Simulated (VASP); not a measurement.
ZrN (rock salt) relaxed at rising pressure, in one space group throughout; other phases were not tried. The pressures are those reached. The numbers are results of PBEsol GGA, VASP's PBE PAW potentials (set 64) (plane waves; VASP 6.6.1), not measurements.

```csv
P (GPa),V (Å³/atom),k-mesh
-0.04,11.807,14×14×14
4.95,11.598,14×14×14
9.94,11.407,14×14×14
19.98,11.067,14×14×14
29.98,10.773,14×14×14
```

Q: Fit an equation of state and predict the volume at 44.90 GPa.

A: Least squares on the third-order Birch-Murnaghan form, P = (3B0/2)(y⁷ − y⁵)[1 + (3/4)(B′ − 4)(y² − 1)] with y = (V0/V)^(1/3), gives V0 = 11.805 Å³/atom, B0 = 269 GPa and B′ = 4.3, and so 10.398 Å³/atom. The run gave 10.396 Å³/atom, -0.0 % from the fit.

Pressures at which the relaxation failed are left out.

The compound is ZrN in the rock salt structure. The electron count is odd and the run is not spin-polarised, which forces a metal.
